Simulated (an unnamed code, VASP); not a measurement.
# MnTlF3 in two plane-wave programs, part 2 of 2

Wanted: the spread between two codes on one cell, functional and k mesh. The cell is generated by rule, not measured, and may not be a known phase. The two relaxations start from unlike cells of this crystal (the structure described is the unnamed code's start), so only their ends are compared.

VASP 6.6.1 and the unnamed code.

So far: Set-up; VASP: relaxation of cell and atoms, LDA.

The structure was built from a prototype and need not be the compound's stable phase.

**3. The unnamed code: relaxation of cell and atoms, LDA**

Level of this step: the unnamed code beside VASP: Kohn-Sham DFT, plane waves, LDA (unnamed code).

The unnamed code runs on its default PAW (the set named soft_2) files.

Its own start cell and the same functional (in two slightly different forms), mesh and smearing now go to the unnamed code, which takes its cutoff from its data sets.

File input.yaml:

```yaml
crystal:
  lattice:
    - [4.2174, 0.0, 0.0]
    - [0.0, 4.2174, 0.0]
    - [0.0, 0.0, 4.2174]
  atoms:
    - { symbol: Tl, position: [0.0, 0.0, 0.0] }
    - { symbol: Mn, position: [0.5, 0.5, 0.5] }
    - { symbol: F, position: [0.5, 0.5, 0.0] }
    - { symbol: F, position: [0.5, 0.0, 0.5] }
    - { symbol: F, position: [0.0, 0.5, 0.5] }
kpoints:
  mp_grid: { grid: [6, 6, 6] }
hamiltonian:
  xc: lda
scf:
  occupations: { method: fermi_dirac, width: 0.02 }
relax:
  f_tol: 0.01
  max_steps: 80
  cell: {}
```

Command:

```
$ dft run input.yaml --threads 4 --pin off --max-ram 9216MiB --backend cpu --events-out ev --progress --plain --runs-dir out
```

Numbers of over 12 decimals in the logs are rounded to 6 here.

The log of the run:

```text
Engine: dft, x86_64-unknown-linux-gnu
Pseudopotentials: kind: paw
Pseudopotential: Tl, paw, valence charge 13, recommended cutoff 420 eV (normal), Tl.paw
Pseudopotential: Mn, paw, valence charge 15, recommended cutoff 420 eV (normal), Mn.paw
Pseudopotential: F, paw, valence charge 7, recommended cutoff 420 eV (normal), F.paw
Functional definition: SPW92
  exchange = slater_x
  correlation = pw_c
Crystal: 5 atoms, lattice volume = 75.013 Å³
Basis set: ecut = 420 eV, 1419 PW (Γ)
Bands: 30, of which v1, the nominal top of the filled ones, is band 25 counted from 1 (24 counted from 0)
Symmetry: 48 space group operations
Space group: Pm-3m (ITA 221), of the structure as read, at distance tolerance 4.2e-5 Å
k-points: 20 of 216
Non-local potential: Tl, projectors of the file, l = 0: 2, l = 1: 2, l = 2: 2, l = 3: 1
Non-local potential: Mn, projectors of the file, l = 0: 3, l = 1: 2, l = 2: 3, l = 3: 1
Non-local potential: F, projectors of the file, l = 0: 2, l = 1: 2, l = 2: 1
PAW form: soft (Blöchl's): semilocal exchange-correlation on the pseudo side does not see the compensation charge
PAW frozen core: Tl, regenerated for the run's functional, and the local potential with it (the file was generated under x = pbe(κ = 0.804, μ = 0.219515), c = pbe(β = 0.066725))
PAW frozen core: Mn, regenerated for the run's functional, and the local potential with it (the file was generated under x = pbe(κ = 0.804, μ = 0.219515), c = pbe(β = 0.066725))
PAW frozen core: F, regenerated for the run's functional, and the local potential with it (the file was generated under x = pbe(κ = 0.804, μ = 0.219515), c = pbe(β = 0.066725))
PAW one-centre angular grid: Tl, 590 points (default); XC on 64 Gauss nodes
PAW one-centre angular grid: Mn, 590 points (default); XC on 64 Gauss nodes
PAW one-centre angular grid: F, 110 points (default); XC on 64 Gauss nodes
Initial density: superposition of atomic densities (neutral atoms: chi_scale 0, normalization atom), corrected by the library's trained network
Initial wavefunctions: pseudopotential atomic-orbital guess
Functional: x = slater, c = lda
SCF iter   1: F=—  HF=-17367.800880 eV  |F-HF|=—  |Δ(HF+E_count)|=         —  Δρ=2.56e-2  dr2=2.65e-1  ethr=1.77e-3  ⟨swp⟩=5.2  Hψ=2136  notcnv=0
preconditioner: auto → LDOS  [metal: Δε(μ)=0.029 eV  Ē_g=11.141 eV  σ=0.020 eV  W_gap=0.34  n_scr=18 (ndim 8)  ℏωp=27.5 eV  f_vac=0.018  D(μ)=12.49/eV (n_scr^D=202)  β→1.0]
SCF iter   2: F=—  HF=-17367.752430 eV  |F-HF|=—  |Δ(HF+E_count)|=   4.84e-2  Δρ=1.48e-2  dr2=6.68e-2  ethr=5.40e-4  ⟨swp⟩=2.0  Hψ=1274  notcnv=0  defer=4
SCF iter   3: F=—  HF=-17367.732259 eV  |F-HF|=—  |Δ(HF+E_count)|=   2.02e-2  Δρ=3.63e-3  dr2=1.05e-2  ethr=1.36e-4  ⟨swp⟩=2.0  Hψ=1174  notcnv=0  defer=4
SCF iter   4: F=—  HF=-17367.731264 eV  |F-HF|=—  |Δ(HF+E_count)|=   9.95e-4  Δρ=3.09e-3  dr2=6.94e-3  ethr=2.15e-5  ⟨swp⟩=3.0  Hψ=1162  notcnv=0  defer=4
SCF iter   5: F=—  HF=-17367.730332 eV  |F-HF|=—  |Δ(HF+E_count)|=   9.32e-4  Δρ=1.87e-3  dr2=2.80e-3  ethr=1.42e-5  ⟨swp⟩=1.9  Hψ=636  notcnv=0  defer=4
SCF iter   6: F=—  HF=-17367.729743 eV  |F-HF|=—  |Δ(HF+E_count)|=   5.89e-4  Δρ=3.46e-4  dr2=7.37e-5  ethr=5.72e-6  ⟨swp⟩=2.0  Hψ=715  notcnv=0  defer=4
SCF iter   7: F=—  HF=-17367.729721 eV  |F-HF|=—  |Δ(HF+E_count)|=   2.15e-5  Δρ=1.21e-4  dr2=7.52e-6  ethr=1.50e-7  ⟨swp⟩=2.0  Hψ=898  notcnv=0  defer=4
SCF iter   8: F=—  HF=-17367.729721 eV  |F-HF|=—  |Δ(HF+E_count)|=   3.64e-7  Δρ=2.51e-5  dr2=1.40e-7  ethr=1.54e-8  ⟨swp⟩=2.0  Hψ=1073  notcnv=0  defer=4
SCF iter   9: F=-17367.729721 eV  HF=-17367.729721 eV  |F-HF|=4.61e-9  |Δ(HF+E_count)|=  3.42e-10  Δρ=4.75e-6  dr2=7.14e-9  ethr=2.04e-10  ⟨swp⟩=3.9  Hψ=1867  notcnv=0
SCF 1 converged in 9 iterations: F = -17367.729721 eV  dr2 = 7.14e-9
  greatest PAW one-centre occupation: 1.001 electrons in one spin orbital (limit 2), on the Mn atom at site 1 (counted from 0), in its partial waves of l = 1
relax step   1: F+E_penalty+E_count = -17367.72972101 eV  Δ(F+E_penalty+E_count) = +0.000e0 eV  max|allowed force component| = 2.619e-29 eV/Å  Δτ_max = 0.0000 Å  P = -14.146 GPa  Ω = 75.013 Å³  (9 SCF iters, dr2 threshold 1.00e-7 eV, accepted)
[...]
relax step   5: F+E_penalty+E_count = -17368.47131228 eV  Δ(F+E_penalty+E_count) = -1.708e-4 eV  max|allowed force component| = 5.076e-29 eV/Å  Δτ_max = 0.0000 Å  P = -0.000 GPa  Ω = 62.053 Å³  energy of the carried Pulay correction = +6.249e-2 eV  (6 SCF iters, dr2 threshold 8.70e-9 eV, accepted)
[...]
relax step   6: F+E_penalty+E_count = -17368.44842974 eV  Δ(F+E_penalty+E_count) = +2.288e-2 eV  max|allowed force component| = 4.657e-29 eV/Å  Δτ_max = 0.0000 Å  P = -0.801 GPa  Ω = 62.053 Å³  stress off target by 8.01e-1 GPa  SCF on the basis re-selected at this cell (its energy is not comparable with the rows above)  (8 SCF iters)
[...]
relax step   7: F+E_penalty+E_count = -17368.45162828 eV  Δ(F+E_penalty+E_count) = -3.199e-3 eV  max|allowed force component| = 1.049e-29 eV/Å  Δτ_max = 0.0000 Å  P = +0.046 GPa  Ω = 61.627 Å³  energy of the carried Pulay correction = +2.189e-3 eV  (6 SCF iters, dr2 threshold 5.00e-7 eV, accepted)
[...]
relax step   8: F+E_penalty+E_count = -17368.44922771 eV  Δ(F+E_penalty+E_count) = +2.401e-3 eV  max|allowed force component| = 1.412e-29 eV/Å  Δτ_max = 0.0000 Å  P = +0.000 GPa  Ω = 61.627 Å³  stress off target by 2.02e-4 GPa  SCF on the basis re-selected at this cell (its energy is not comparable with the rows above)  (6 SCF iters)
basis re-selected at this cell: Δ(F+E_penalty+E_count) = +2.401e-3 eV, ΔP = -0.046 GPa vs the last step (what re-selecting the basis moved, of the pressure what is left beyond the Pulay correction that the steps carried, after the strain that the cell walked since its last selection, with what the two solves' SCF thresholds leave and, on support functions, any second-order correction that the steps lacked; it is no m [...]
SCF converged after 6 iterations
Free energy (F): -17368.449228 eV
Harris-Foulkes:  -17368.449228 eV  (|F-HF|=2.91e-11)
Internal energy: -17368.439655 eV  (E = F + TS)
E sigma→0 (E₀):  -17368.444441 eV
Entropy (-TS):   -0.009573 eV (-1.915 meV/atom)
Fermi energy:    11.302849 eV
--- Per-component energies (eV) ---
  E_band       = -298.776566
  E_kinetic    = 1255.088492
  E_local      = -4624.094490  (includes V_loc(G=0)·N_el)
  E_nonlocal   = 801.745786
  E_hartree    = 1816.880482
  E_xc         = -575.880842
  E_vxc        = -590.988210  (∫ρ·V_xc dr)
  E_paw        = -11672.709859  (= ΣΔE_a)
  E_vpaw       = -774.294923  (= ΣTr[D̂ρ^β])
  E_aug_tail   = 0.006066  (compensation charges beyond the density's cutoff)
  E_ewald      = -4370.057437
  E_core_change = 0.582147  (= ΣΔE_core)
  E_smearing   = -0.009573  (= −TS)
  E_closure    = -0.000000  (closes the sum)
  Σ components = -17368.449228   (vs F -17368.449228, Δ=0.00e0)
--- Forces (eV/Å), atoms counted from 1 ---
  atom   1  Tl    -0.00000000    -0.00000000     0.00000000
  atom   2  Mn     0.00000000    -0.00000000     0.00000000
  atom   3  F      0.00000000    -0.00000000     0.00000000
  atom   4  F      0.00000000     0.00000000     0.00000000
  atom   5  F      0.00000000    -0.00000000    -0.00000000
  max |Σ_I F_I| component: 2.75e-29 eV/Å
--- Stress (GPa, compression-positive) ---
        0.000202       0.000000      -0.000000
        0.000000       0.000202      -0.000000
       -0.000000      -0.000000       0.000202
  P = ⅓ Tr σ = 0.0002 GPa (0.002 kbar)
--- Relaxed structure (6 steps of the walk, 6 accepted, 2 SCFs on fresh bases) ---
  F+E_penalty+E_count = -17368.44922771 eV   max|allowed force component| = 1.412e-29 eV/Å   (the final SCF, on the basis selected at the relaxed cell)
  cell:  # Å, volume = 61.6274 Å³
    - [3.949946, 0, 0]
    - [0, 3.949946, 0]
    - [0, 0, 3.949946]
  atoms:
    - { symbol: Tl, position: [0, 0, 0] }
    - { symbol: Mn, position: [0.5, 0.5, 0.5] }
    - { symbol: F, position: [0.5, 0.5, 0] }
    - { symbol: F, position: [0.5, 0, 0.5] }
    - { symbol: F, position: [0, 0.5, 0.5] }
```

Elapsed: 11 s, on 4 threads of Intel Xeon Platinum 8259CL at 2.50GHz (Skylake/Cascade Lake), shared host; peak memory 0.47 GiB.

The column dr2 measures how far the density is from self-consistency, as an energy; F and HF (Harris–Foulkes) agree once it is small.

**4. Side by side**

Known differences besides the potentials themselves: the data sets hold 49 valence electrons in the unnamed code (on its default PAW (the set named soft_2) files) and 47 in VASP; the cutoff is 420 eV in the unnamed code and 600 eV in VASP; VASP's log shows a relativistic correction to its local exchange, the unnamed code's none; the unnamed code adds a Pulay correction to the stress that steers its cell, VASP none. Total energies have different zeros and are not compared.

The two programs side by side:

| quantity | unnamed code | VASP | difference |
| --- | --- | --- | --- |
| volume (Å³) | 61.63 | 61.76 | -0.21 % |
| edge a after relaxation, in the typed setting (Å) | 3.950 | 3.953 | -0.07 % |

**5. Results**

```json
{
  "difference in volume (relaxation of cell and atoms, LDA)": "-0.21 %"
}
```

What this shows: The difference in volume is -0.21 % (relaxation of cell and atoms, LDA), within the 1.2 % picked in this series as the mark of a large difference, as far as the stopping tolerances let one tell. The data sets hold unlike numbers of valence electrons (49 in the unnamed code and 47 in VASP), so part of the differences may come from the potentials. Such differences can come from data sets, numerical settings and the points named under the comparisons, not from the functional's error against experiment.

[Lines on the potential files, build, host, timing and source positions are cut from VASP's logs without a mark.]

[Logs are printed without paths, hosts, clocks, repeated set-up lines and the standing remarks that a program may print on its own settings, such as how far it seeks lower states.]

[Hosts, paths, dates, database ids (printed as entryN), source tags and the programs' standing remarks are cut or masked in the printed files.]

[VASP runs that did not converge can be left out without a line of their own.]
